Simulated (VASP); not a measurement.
# Ga2AsN (R3m) in VASP: further runs, part 3 of 3

VASP 6.6.1. The steps go on from the part before.

## (5) Band structure, r2SCAN

This run uses another cell than the first one, of 16.77 Å³/atom, 1.239 times its volume.

File INCAR:

```
SYSTEM = Ga2AsN
PREC     = Accurate       ! precision mode
ENCUT    = 520            ! plane-wave cutoff, eV
EDIFF    = 1E-6           ! SCF threshold, eV
ISMEAR   = 0              ! smearing method
SIGMA    = 0.02           ! smearing width, eV
LREAL    = .False.        ! projectors in reciprocal space
LASPH    = .True.         ! aspherical terms in the spheres
NELM     = 80             ! most SCF steps
ALGO     = Normal         ! electronic algorithm
ISIF     = 2              ! what is computed and relaxed
LWAVE    = .False.        ! write WAVECAR
LCHARG   = .False.        ! write CHGCAR
METAGGA  = R2SCAN         ! meta-GGA
LMIXTAU  = .True.       
NBANDS   = 26             ! bands
```

File KPOINTS:

```
Automatic mesh
0
Gamma
  8 8 8
  0 0 0
```

File POSCAR:

```
Ga2AsN                                  
1.0
   -0.0000000000     -2.5430102749     -2.5430102749
   -2.5430102749     -0.0000000000     -2.5430102749
    2.6099742371      2.6099742371     -5.1529845120
  Ga              N               As            
     2     1     1
Direct
     0.5127874786692090    0.5127874786692090    0.4616375639923730
     0.9844833944534620    0.9844833944534620    0.0465498166396137
     0.8757910714353986    0.8757910714353986    0.3726267856938041
     0.3769380554419303    0.3769380554419303    0.8691858336742093
```

File KPOINTS_OPT:

```
path GLB1,BZGX,QFP1Z,LP
20
line-mode
reciprocal
 0.0000000000  0.0000000000  0.0000000000  G
 0.0000000000 -0.5000000000  0.0000000000  L

 0.0000000000 -0.5000000000  0.0000000000  L
 0.3750000000 -0.3125000000  0.1875000000  B1

 0.3125000000 -0.3125000000  0.5000000000  B
 0.0000000000  0.0000000000  0.5000000000  Z

 0.0000000000  0.0000000000  0.5000000000  Z
 0.0000000000  0.0000000000  0.0000000000  G

 0.0000000000  0.0000000000  0.0000000000  G
 0.3437500000 -0.3437500000  0.0000000000  X

 0.3437500000 -0.3125000000  0.3437500000  Q
 0.5000000000  0.0000000000  0.5000000000  F

 0.5000000000  0.0000000000  0.5000000000  F
 0.4687500000  0.0000000000  0.6562500000  P1

 0.4687500000  0.0000000000  0.6562500000  P1
 0.0000000000  0.0000000000  0.5000000000  Z

 0.0000000000 -0.5000000000  0.0000000000  L
 0.0000000000 -0.4687500000  0.3437500000  P
```

Potentials or basis: VASP PAW PBE potentials, release 64 (Ga_d, N, As).

Launch:

```
$ cat potpaw_PBE.64/Ga_d/POTCAR potpaw_PBE.64/N/POTCAR potpaw_PBE.64/As/POTCAR > POTCAR
$ mpirun -np 1 vasp_std > vasp.out
```

OUTCAR:

```text
SYSTEM = Ga2AsN
   PREC = Accurate
   ENCUT = 520
   EDIFF = 1E-6
   ISMEAR = 0
   LREAL = .False.
   LASPH = .True.
   NELM = 80
   ISIF = 2
   METAGGA = R2SCAN

 ion  position               nearest neighbor table
   1  0.513  0.513  0.462-   3 2.14   3 2.14   3 2.14   4 2.44
   2  0.984  0.984  0.047-   3 1.95   4 2.33   4 2.33   4 2.33
   3  0.876  0.876  0.373-   2 1.95   1 2.14   1 2.14   1 2.14
   4  0.377  0.377  0.869-   2 2.33   2 2.33   2 2.33   1 2.44

  LATTYP: Found a trigonal (rhomboedric) cell.
 ALAT       =     6.3385471851
 COS(alpha) =     0.8390404406

  Lattice vectors:

 A1 = (   2.6099742371,   5.1529845120,  -2.6099742371)
 A2 = (   5.1529845120,   2.6099742371,  -2.6099742371)
 A3 = (   2.6099742371,   2.6099742371,  -5.1529845120)

Analysis of symmetry for initial positions (statically):
=====================================================================
 Subroutine PRICEL returns:
 Original cell was already a primitive cell.

 Routine SETGRP: Setting up the symmetry group for a
 trigonal (rhombohedral) supercell.

 Subroutine GETGRP returns: Found  6 space group operations
 (whereof  6 operations were pure point group operations)
 out of a pool of 12 trial point group operations.

The static configuration has the point symmetry C_3v.

Analysis of symmetry for dynamics (positions and initial velocities):
=====================================================================
 Subroutine PRICEL returns:
 Original cell was already a primitive cell.

 Routine SETGRP: Setting up the symmetry group for a
 trigonal (rhombohedral) supercell.

 Subroutine GETGRP returns: Found  6 space group operations
 (whereof  6 operations were pure point group operations)
 out of a pool of 12 trial point group operations.

The dynamic configuration has the point symmetry C_3v.

 Subroutine INISYM returns: Found  6 space group operations
 (whereof  6 operations are pure point group operations),
 and found     1 'primitive' translations

----------------------------------------------------------------------------------------

                                     Primitive cell

  volume of cell :      67.0807

  direct lattice vectors                    reciprocal lattice vectors
     0.000000000 -2.543010275 -2.543010275     0.098943332 -0.294291414 -0.098943332
    -2.543010275  0.000000000 -2.543010275    -0.294291414  0.098943332 -0.098943332
     2.609974237  2.609974237 -5.152984512     0.096404749  0.096404749 -0.096404749

  length of vectors
     3.596359620  3.596359620  6.338547185     0.325863472  0.325863472  0.166977923

  position of ions in fractional coordinates (direct lattice)
     0.512787479  0.512787479  0.461637564
     0.984483394  0.984483394  0.046549817
     0.875791071  0.875791071  0.372626786
     0.376938055  0.376938055  0.869185834

  ion indices of the primitive-cell ions
   primitive index   ion index
                 1           1
                 2           2
                 3           3
                 4           4

----------------------------------------------------------------------------------------

 KPOINTS: Automatic mesh

Automatic generation of k-mesh.
 Grid dimensions read from file:
 generate k-points for:    8    8    8

 Generating k-lattice:

  Cartesian coordinates                     Fractional coordinates (reciprocal lattice)
     0.012367917 -0.036786427 -0.012367917     0.125000000  0.000000000  0.000000000
    -0.036786427  0.012367917 -0.012367917     0.000000000  0.125000000  0.000000000
     0.012050594  0.012050594 -0.012050594     0.000000000  0.000000000  0.125000000

  Length of vectors
     0.040732934  0.040732934  0.020872240

  Shift w.r.t. Gamma in fractional coordinates (k-lattice)
     0.000000000  0.000000000  0.000000000

 Subroutine IBZKPT returns following result:
 ===========================================

 Found     65 irreducible k-points:

 Following reciprocal coordinates:
            Coordinates               Weight
  0.000000  0.000000  0.000000      1.000000
  0.125000  0.000000 -0.000000      6.000000
  0.250000  0.000000 -0.000000      6.000000
  0.375000  0.000000  0.000000      6.000000
  0.500000  0.000000 -0.000000      3.000000
  0.125000  0.125000 -0.000000      6.000000
[... 16 lines left out ...]
  0.250000  0.000000  0.125000      6.000000
  0.375000  0.000000  0.125000      6.000000
 [... further k-points ...]
   k-points           NKPTS =     65   k-points in BZ     NKDIM =     65   number of bands    NBANDS=     26
   number of dos      NEDOS =    301   number of ions     NIONS =      4
   total plane-waves  NPLWV =  37632
   dimension x,y,z NGX =    28 NGY =   28 NGZ =   48
   dimension x,y,z NGXF=    56 NGYF=   56 NGZF=   96
   ions per type =               2   1   1
   NGX,Y,Z   is equivalent  to a cutoff of  12.94, 12.94, 12.59 a.u.
   NGXF,Y,Z  is equivalent  to a cutoff of  25.89, 25.89, 25.18 a.u.
 SYSTEM =  Ga2AsN
   PREC   = accura    normal or accurate (medium, high low for compatibility)
   ISTART =      0    job   : 0-new  1-cont  2-samecut
   ICHARG =      2    charge: 1-file 2-atom 10-const
   ISPIN  =      1    spin polarized calculation?
   LNONCOLLINEAR =      F non collinear calculations
   LSORBIT =      F    spin-orbit coupling
   LASPH  =      T    aspherical Exc in radial PAW
   ENCUT  =  520.0 eV  38.22 Ry    6.18 a.u.   6.69  6.69 11.79*2*pi/ulx,y,z
   NELM   =     80;   NELMIN=  2; NELMDL= -5     # of ELM steps
   EDIFF  = 0.1E-05   stopping-criterion for ELM
   LREAL  =      F    real-space projection
   EDIFFG = 0.1E-04   stopping-criterion for IOM
   NSW    =      0    number of steps for IOM
   IBRION =     -1    ionic relax: 0-MD 1-quasi-New 2-CG
   NFREE  =      0    steps in history (QN), initial steepest desc. (CG)
   ISIF   =      2    stress and relaxation
   ISYM   =      2    0-nonsym 1-usesym 2-fastsym
   POTIM  = 0.5000    time-step for ionic-motion
   TEBEG  =    0.0;   TEEND  =   0.0 temperature during run
   PSTRESS=    0.0 pullay stress
   NELECT =      36.0000    total number of electrons
   NUPDOWN=      -1.0000    fix difference up-down
   EMIN   =  10.00;   EMAX   =-10.00  energy-range for DOS
   EFERMI =   0.00;   METHOD = LEGACY
   ISMEAR =     0;   SIGMA  =   0.02  broadening in eV -4-tet -1-fermi 0-gaus
   EFERMI_NEDOS =   21; number of points for ismear=-14 and -15
   IALGO  =     38    algorithm
   IMIX   =      4    mixing-type and parameters
     AMIX     =   0.40;   BMIX     =  1.00
     AMIX_MAG =   1.60;   BMIX_MAG =  1.00
  volume/ion in A,a.u.               =      16.77       113.17
  Fermi-wavevector in a.u.,A,eV,Ry     =   1.330382  2.514058 24.081177  1.769917
  Thomas-Fermi vector in A             =   2.459473
   LORBIT       =      0    0 simple, 1 ext, 2 COOP (PROOUT), +10 PAW based schemes
   METAGGA = R2SCAN    functional components
   LHFCALC =     F    Hartree Fock is set to
   AEXX    =    0.0000 exact exchange contribution
   IVDW    =     0    specifies the selected vdW correction
   LEPSILON=     F    determine dielectric tensor
   LRPA    =     F    only Hartree local field effects (RPA)
 non-spin polarized calculation
 Gauss-broadening in eV      SIGMA  =   0.02
  energy-cutoff  :      520.00
  volume of cell :       67.08
 maximum number of plane-waves:      1837
   NGX = 13   NGY = 13   NGZ = 23

 number of electron      36.0000001 magnetization

 Free energy of the ion-electron system (eV)
  ---------------------------------------------------
  ext. energy  EPLUGINS =         0.00000000
  ---------------------------------------------------
  free energy    TOTEN  =       -47.39706805 eV

  energy without entropy =      -47.39697638  energy(sigma->0) =      -47.39702222

 E-fermi :   5.2988     XC(G=0): -11.2081

 val. band max:        5.2840594441   @ k =  -0.1250  -0.1250   0.1250
 cond. band min:       5.3956651182   @ k =  -0.1250   0.0000   0.1250
 fundamental gap:      0.1116056741
 Fermi energy:         5.2988269274

 k-point     1 :       0.0000    0.0000    0.0000
  band No.  band energies     occupation
      1     -11.9228      2.00000
      2     -10.8904      2.00000
      3     -10.8902      2.00000
      4     -10.8572      2.00000
      5     -10.8102      2.00000
      6     -10.8101      2.00000
[... 685 lines left out ...]
     25      14.5546      0.00000
     26      14.7467      0.00000

 [... further k-points ...]

------------------------ aborting loop because EDIFF is reached ----------------------------------------

  FORCE on cell =-STRESS in cart. coord.  units (eV):
  Direction    XX          YY          ZZ          XY          YZ          ZX
  --------------------------------------------------------------------------------------
  -------------------------------------------------------------------------------------
  Total       -0.0041729     -0.0041729     -0.0041729     -0.0097190      0.0097190      0.0097190
  in kB       -0.0996679     -0.0996679     -0.0996679     -0.2321311      0.2321311      0.2321311
  external PRESSURE =      -0.0996679 kB  Pullay stress =       0.0000000 kB

 VOLUME and BASIS-vectors are now :
 -----------------------------------------------------------------------------
  energy-cutoff  :      520.00
  volume of cell :       67.08
      direct lattice vectors                 reciprocal lattice vectors
     0.000000000 -2.543010275 -2.543010275     0.098943332 -0.294291414 -0.098943332
    -2.543010275  0.000000000 -2.543010275    -0.294291414  0.098943332 -0.098943332
     2.609974237  2.609974237 -5.152984512     0.096404749  0.096404749 -0.096404749

 POSITION                                       TOTAL-FORCE (eV/Angst)
 -----------------------------------------------------------------------------------
     -0.09916     -0.09916     -4.98686        -0.002638     -0.002638      0.002638
     -2.38206     -2.38206     -5.24697         0.012006      0.012006     -0.012006
     -1.25460     -1.25460     -6.37443        -0.003916     -0.003916      0.003916
      1.31000      1.31000     -6.39602        -0.005453     -0.005453      0.005453
 -----------------------------------------------------------------------------------
    total drift:                                0.011785      0.011785     -0.011490

  FREE ENERGIE OF THE ION-ELECTRON SYSTEM (eV)
  ---------------------------------------------------
  free  energy   TOTEN  =       -47.3970680528 eV

  energy  without entropy=      -47.3969763820  energy(sigma->0) =      -47.39702222
```

It took 21 min on 1 thread of AMD EPYC 7R13 (Zen 3), shared host; peak memory 0.29 GiB.

Results:

| Property | Result |
| --- | --- |
| Free energy | -47.3971 eV |
| Pressure | 0.0 GPa |
| Largest force | 0.021 eV/Å |
| Band gap along the path | none (metal or under the smearing width) |

Forces on the atoms (eV/Å):
```
Ga  -0.003 -0.003  0.003
Ga   0.012  0.012 -0.012
N   -0.004 -0.004  0.004
As  -0.005 -0.005  0.005
```

Levels at the corners of the path, in eV from the Fermi level:
```csv
point,band 16,band 17,band 18,band 19,band 20,band 21
Γ,-1.84,-1.44,0.37,0.37,4.01,5.45
L,-4.32,-4.07,-1.79,1.84,3.38,3.48
L,-4.32,-4.07,-1.79,1.84,3.38,3.48
B1,-4.55,-3.72,-2.87,2.35,2.95,3.56
B,-4.55,-3.72,-2.87,2.35,2.94,3.56
Z,-3.06,0.19,0.19,0.30,3.79,4.29
Z,-3.06,0.19,0.19,0.30,3.79,4.29
Γ,-1.84,-1.44,0.37,0.37,4.01,5.45
Γ,-1.84,-1.44,0.37,0.37,4.01,5.45
X,-4.51,-3.81,-2.90,2.33,3.36,3.51
Q,-4.51,-3.81,-2.90,2.33,3.36,3.51
F,-4.06,-2.26,-1.42,0.54,1.91,2.57
F,-4.06,-2.26,-1.42,0.54,1.91,2.57
P1,-4.17,-2.89,-1.51,0.91,2.35,2.77
P1,-4.17,-2.89,-1.51,0.91,2.35,2.77
Z,-3.06,0.19,0.19,0.30,3.79,4.29
L,-4.32,-4.07,-1.79,1.84,3.38,3.48
P,-4.17,-2.89,-1.51,0.91,2.35,2.77
```

Caveat: the PAW data sets were made with another functional, which shifts forces and pressure a little.

## (6) Summary

```tsv
level	cell	k mesh	mesh quality	pressure (GPa)	largest force (eV/Å)
PBEsol	R3m, 16.86 Å³/atom	8 × 8 × 8	not flagged	4.6	4.29
PBEsol	R3m, 16.9 Å³/atom	3 × 3 × 3	coarse	0.1	-
r2SCAN	R3m, 16.77 Å³/atom	8 × 8 × 8	not flagged	0.0	0.02
```

Alike in all rows: task band structure; potentials or basis VASP PAW PBE potentials, release 64 (Ga_d, N, As); no spin polarisation; cutoff (eV) 520; smearing gaussian 0.02 eV.

Caveats: some runs use coarse meshes; the PAW data sets were made with another functional, which shifts forces and pressure a little.

Total energies depend on the potentials used, so only differences within one code and one set of settings carry meaning.
